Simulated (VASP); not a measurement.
Level of theory: LDA (Ceperley-Alder, Perdew-Zunger), VASP's LDA PAW potentials (set 64) (plane waves; VASP).

VASP input:

**INCAR**
```
ALGO=Normal
EDIFF=1E-6
EDIFFG=-0.01
ENCUT=400
IBRION=2
ISIF=3
ISMEAR=1
ISPIN=2
LASPH=.TRUE.
LCHARG=.FALSE.
LMAXMIX=4
LORBIT=10
LREAL=.FALSE.
LWAVE=.FALSE.
NELM=100
NSW=60
PREC=Accurate
SIGMA=0.1
SYSTEM=Pd
```

### POSCAR
```
Pd
1.0
  2.7836700000   0.0000000000   0.0000000000
 -1.3918350000   2.4107290000   0.0000000000
  0.0000000000   0.0000000000   4.6288900000
Pd
2
Direct
  0.6666670000   0.3333330000   0.7500000000
  0.3333330000   0.6666670000   0.2500000000
```

File KPOINTS:
```
K-points
0
G
14 14 7
```

POTCAR, in this order: Pd (LDA.64 set). Program: vasp_std. The INCAR's line for the spin-polarised start is left out here.

Output of the run:

### OSZICAR
```
       N       E                     dE             d eps       ncg     rms          rms(c)
DAV:   1     0.883251335940E+02    0.88325E+02   -0.88240E+03  5408   0.110E+03
DAV:   2    -0.120488266605E+02   -0.10037E+03   -0.95761E+02  5748   0.252E+02
DAV:   3    -0.133989114695E+02   -0.13501E+01   -0.13398E+01  6444   0.342E+01
DAV:   4    -0.134069319263E+02   -0.80205E-02   -0.80170E-02  6216   0.247E+00
DAV:   5    -0.134070546251E+02   -0.12270E-03   -0.12270E-03  6492   0.332E-01    0.101E+01
DAV:   6    -0.127972910092E+02    0.60976E+00   -0.19098E+00  5562   0.149E+01    0.471E+00
DAV:   7    -0.127774408423E+02    0.19850E-01   -0.10392E-02  6240   0.940E-01    0.249E+00
DAV:   8    -0.127701737001E+02    0.72671E-02   -0.14794E-03  5970   0.374E-01    0.338E-01
DAV:   9    -0.127702415526E+02   -0.67852E-04   -0.50655E-05  6546   0.688E-02    0.105E-01
DAV:  10    -0.127703648265E+02   -0.12327E-03   -0.68449E-05  6000   0.784E-02    0.638E-02
DAV:  11    -0.127704280496E+02   -0.63223E-04   -0.65225E-05  5886   0.746E-02    0.134E-02
DAV:  12    -0.127704311100E+02   -0.30605E-05   -0.22677E-06  4580   0.143E-02    0.969E-03
DAV:  13    -0.127704313000E+02   -0.18995E-06   -0.87874E-07  2982   0.900E-03
   1 F= -.12770431E+02 E0= -.12770343E+02  d E =-.127704E+02  mag=     0.7192
       N       E                     dE             d eps       ncg     rms          rms(c)
DAV:   1    -0.241943678643E+02   -0.11424E+02   -0.20029E+02  5418   0.157E+02    0.352E+01
DAV:   2    -0.128024528170E+02    0.11392E+02   -0.27468E+01  5376   0.583E+01    0.519E+00
DAV:   3    -0.124482998064E+02    0.35415E+00   -0.88939E-01  6510   0.957E+00    0.314E+00
DAV:   4    -0.124460262805E+02    0.22735E-02   -0.40111E-02  5886   0.150E+00    0.185E+00
DAV:   5    -0.124527816661E+02   -0.67554E-02   -0.16090E-02  6126   0.907E-01    0.729E-01
DAV:   6    -0.124581269370E+02   -0.53453E-02   -0.68265E-03  5934   0.604E-01    0.147E-01
DAV:   7    -0.124585375728E+02   -0.41064E-03   -0.17971E-04  6768   0.118E-01    0.704E-02
DAV:   8    -0.124585791676E+02   -0.41595E-04   -0.24863E-05  6240   0.424E-02    0.300E-02
DAV:   9    -0.124585884644E+02   -0.92968E-05   -0.28785E-06  5168   0.162E-02    0.213E-02
DAV:  10    -0.124585943054E+02   -0.58410E-05   -0.45471E-06  5196   0.227E-02    0.460E-03
DAV:  11    -0.124585947641E+02   -0.45867E-06   -0.44973E-07  2934   0.625E-03
   2 F= -.12458595E+02 E0= -.12458010E+02  d E =0.311837E+00  mag=    -0.0000
       N       E                     dE             d eps       ncg     rms          rms(c)
DAV:   1    -0.176594383425E+02   -0.52008E+01   -0.79213E+01  5400   0.106E+02    0.147E+01
DAV:   2    -0.129485075000E+02    0.47109E+01   -0.14688E+01  5400   0.407E+01    0.760E+00
DAV:   3    -0.129151997137E+02    0.33308E-01   -0.11323E-01  6024   0.314E+00    0.464E+00
DAV:   4    -0.129114133892E+02    0.37863E-02   -0.38289E-02  5688   0.152E+00    0.735E-01
DAV:   5    -0.129129307524E+02   -0.15174E-02   -0.14808E-03  6764   0.253E-01    0.927E-02
DAV:   6    -0.129129604807E+02   -0.29728E-04   -0.47291E-05  6144   0.688E-02    0.259E-02
DAV:   7    -0.129129617272E+02   -0.12465E-05   -0.41712E-06  6176   0.190E-02    0.788E-03
DAV:   8    -0.129129623311E+02   -0.60395E-06   -0.24918E-07  3096   0.474E-03
   3 F= -.12912962E+02 E0= -.12912363E+02  d E =-.142531E+00  mag=    -0.0000
       N       E                     dE             d eps       ncg     rms          rms(c)
DAV:   1    -0.129154474291E+02   -0.24857E-02   -0.35534E-02  5412   0.219E+00    0.324E-01
DAV:   2    -0.129132562923E+02    0.21911E-02   -0.62595E-03  5436   0.889E-01    0.805E-02
DAV:   3    -0.129132408027E+02    0.15490E-04   -0.47144E-05  5988   0.630E-02    0.485E-02
DAV:   4    -0.129132418004E+02   -0.99768E-06   -0.24231E-05  5784   0.394E-02    0.330E-03
DAV:   5    -0.129132418260E+02   -0.25637E-07   -0.51041E-07  3798   0.762E-03
   4 F= -.12913242E+02 E0= -.12912646E+02  d E =-.142811E+00  mag=    -0.0000
       N       E                     dE             d eps       ncg     rms          rms(c)
DAV:   1    -0.129140254348E+02   -0.78363E-03   -0.12755E-02  5412   0.131E+00    0.194E-01
DAV:   2    -0.129132413208E+02    0.78411E-03   -0.22366E-03  5436   0.531E-01    0.485E-02
DAV:   3    -0.129132356676E+02    0.56531E-05   -0.16860E-05  6012   0.377E-02    0.292E-02
DAV:   4    -0.129132359225E+02   -0.25488E-06   -0.84724E-06  5772   0.233E-02
   5 F= -.12913236E+02 E0= -.12912642E+02  d E =-.142805E+00  mag=    -0.0000
       N       E                     dE             d eps       ncg     rms          rms(c)
DAV:   1    -0.129178744635E+02   -0.46388E-02   -0.19418E-01  5700   0.381E+00    0.363E-01
DAV:   2    -0.129147062180E+02    0.31682E-02   -0.28173E-03  5832   0.545E-01    0.128E-01
DAV:   3    -0.129141333432E+02    0.57287E-03   -0.87699E-04  5976   0.232E-01    0.495E-02
DAV:   4    -0.129140943153E+02    0.39028E-04   -0.45893E-05  6174   0.767E-02    0.995E-03
DAV:   5    -0.129140931953E+02    0.11200E-05   -0.40352E-06  5674   0.150E-02    0.449E-03
DAV:   6    -0.129140932081E+02   -0.12783E-07   -0.15754E-07  2820   0.392E-03
   6 F= -.12914093E+02 E0= -.12913561E+02  d E =-.857286E-03  mag=     0.0000
       N       E                     dE             d eps       ncg     rms          rms(c)
DAV:   1    -0.129150541757E+02   -0.96098E-03   -0.43276E-02  5736   0.180E+00    0.172E-01
DAV:   2    -0.129143430508E+02    0.71112E-03   -0.61580E-04  5856   0.258E-01    0.604E-02
DAV:   3    -0.129142134377E+02    0.12961E-03   -0.20110E-04  5976   0.111E-01    0.231E-02
DAV:   4    -0.129142050501E+02    0.83875E-05   -0.10241E-05  6102   0.365E-02    0.487E-03
DAV:   5    -0.129142048006E+02    0.24952E-06   -0.84071E-07  2856   0.713E-03
   7 F= -.12914205E+02 E0= -.12913700E+02  d E =-.968878E-03  mag=    -0.0000
       N       E                     dE             d eps       ncg     rms          rms(c)
DAV:   1    -0.129196998953E+02   -0.54948E-02   -0.93157E-02  5448   0.352E+00    0.515E-01
DAV:   2    -0.129141232517E+02    0.55766E-02   -0.16022E-02  5460   0.142E+00    0.135E-01
DAV:   3    -0.129140777685E+02    0.45483E-04   -0.11717E-04  6024   0.990E-02    0.810E-02
DAV:   4    -0.129140766135E+02    0.11549E-05   -0.56986E-05  5772   0.595E-02    0.504E-03
DAV:   5    -0.129140771126E+02   -0.49901E-06   -0.12221E-06  4788   0.113E-02
   8 F= -.12914077E+02 E0= -.12913582E+02  d E =0.127688E-03  mag=     0.0000
       N       E                     dE             d eps       ncg     rms          rms(c)
DAV:   1    -0.129165554946E+02   -0.24789E-02   -0.37959E-02  5448   0.225E+00    0.330E-01
DAV:   2    -0.129142883086E+02    0.22672E-02   -0.64312E-03  5436   0.903E-01    0.825E-02
DAV:   3    -0.129142660401E+02    0.22268E-04   -0.54385E-05  6048   0.685E-02    0.493E-02
DAV:   4    -0.129142649795E+02    0.10607E-05   -0.24137E-05  5772   0.392E-02    0.339E-03
DAV:   5    -0.129142651391E+02   -0.15964E-06   -0.55535E-07  3720   0.787E-03
   9 F= -.12914265E+02 E0= -.12913764E+02  d E =-.603385E-04  mag=    -0.0000
```

File OUTCAR:
```
------------------------ aborting loop because EDIFF is reached ----------------------------------------
  FORCE on cell =-STRESS in cart. coord.  units (eV):
  Direction    XX          YY          ZZ          XY          YZ          ZX
  --------------------------------------------------------------------------------------
  Total       -0.0030399     -0.0030399      0.0041972      0.0000000     -0.0000000      0.0000000
  in kB       -0.1713904     -0.1713904      0.2366381      0.0000000     -0.0000000      0.0000000
  external PRESSURE =      -0.0353809 kB  Pullay stress =       0.0000000 kB
  volume of cell :       28.42
      direct lattice vectors                 reciprocal lattice vectors
     2.692984807  0.000000000  0.000000000     0.371335181  0.214390461 -0.000000000
    -1.346492404  2.332193313  0.000000000    -0.000000000  0.428780922 -0.000000000
    -0.000000000  0.000000000  4.524704779     0.000000000 -0.000000000  0.221008894
 POSITION                                       TOTAL-FORCE (eV/Angst)
 -----------------------------------------------------------------------------------
      1.34649      0.77740      3.39353        -0.000000      0.000000     -0.000000
     -0.00000      1.55480      1.13118         0.000000     -0.000000      0.000000
 -----------------------------------------------------------------------------------
    total drift:                                0.000031     -0.000018      0.000024
  FREE ENERGIE OF THE ION-ELECTRON SYSTEM (eV)
  ---------------------------------------------------
  free  energy   TOTEN  =       -12.9142651391 eV

  energy  without entropy=      -12.9127623369  energy(sigma->0) =      -12.91376421

 total charge

# of ion       s       p       d       tot
------------------------------------------
    1        0.510   0.525   8.488   9.523
    2        0.510   0.525   8.488   9.523
--------------------------------------------------
tot          1.019   1.051  16.976  19.046

 magnetization (x)

# of ion       s       p       d       tot
------------------------------------------
    1       -0.000  -0.000  -0.000  -0.000
    2       -0.000  -0.000  -0.000  -0.000
--------------------------------------------------
tot         -0.000  -0.000  -0.000  -0.000

 reached required accuracy - stopping structural energy minimisation
```
(Selected blocks of OUTCAR.)

CONTCAR:
```
Pd
   1.00000000000000
     2.6929848070472993    0.0000000000000000    0.0000000000000000
    -1.3464924035236496    2.3321933128992955    0.0000000000000000
    -0.0000000000000000    0.0000000000000000    4.5247047786076608
  Pd
     2
Direct
     0.6666669999999968    0.3333330000000032    0.7500000000000000
     0.3333330000000032    0.6666669999999968    0.2500000000000000
```

### OUTCAR
```
 val. band max:       10.2470278140   @ k =   0.4286   0.1429   0.1429

 cond. band min:      10.2614130761   @ k =   0.3571   0.2143   0.4286


 Fermi energy:        10.2476332502

 spin component 1

 k-point     1 :       0.0000    0.0000    0.0000
  band No.  band energies     occupation
      1       2.7146      1.00000
      2       4.5664      1.00000
      3       7.0206      1.00000
      4       7.2873      1.00000
      5       7.2873      1.00000
      6       7.6564      1.00000
      7       7.6564      1.00000
      8       8.5076      1.00000
      9       8.5076      1.00000
     10      10.0080      1.00182
     11      10.0080      1.00182
     12      10.8610     -0.00000
     13      17.3625      0.00000
     14      27.4550      0.00000

 k-point     2 :       0.0714    0.0000    0.0000
  band No.  band energies     occupation
      1       2.8893      1.00000
      2       4.6961      1.00000
      3       6.9314      1.00000
      4       7.3559      1.00000
      5       7.4092      1.00000
      6       7.5950      1.00000
      7       7.7699      1.00000
      8       8.3577      1.00000
      9       8.4304      1.00000
     10       9.2019      1.00000
     11      10.0407      1.00635
     12      11.8893     -0.00000
     13      17.3606      0.00000
     14      27.5617      0.00000

 k-point     3 :       0.1429    0.0000    0.0000
  band No.  band energies     occupation
      1       3.3849      1.00000
      2       5.0260      1.00000
      3       6.7181      1.00000
      4       7.3603      1.00000
      5       7.6740      1.00000
      6       7.7343      1.00000
      7       7.7625      1.00000
      8       8.0974      1.00000
      9       8.2335      1.00000
     10       8.5700      1.00000
     11      10.1130      1.03355
     12      13.3755      0.00000
     13      17.3677      0.00000
     14      27.0534      0.00000

...
```

Energy and stress use the plane-wave basis of the starting cell. The run has a spin-polarised start, but the moment vanishes in the strongly compressed second step and isn't set again, so the final zero moment doesn't rule out a magnetic state at the relaxed volume.

The structure is hexagonal close-packed Pd (P6_3/mmc) from a computed database, not palladium's stable phase, which is face-centred cubic. This run relaxes it. Symmetry was kept, so distortions that lower it aren't found.
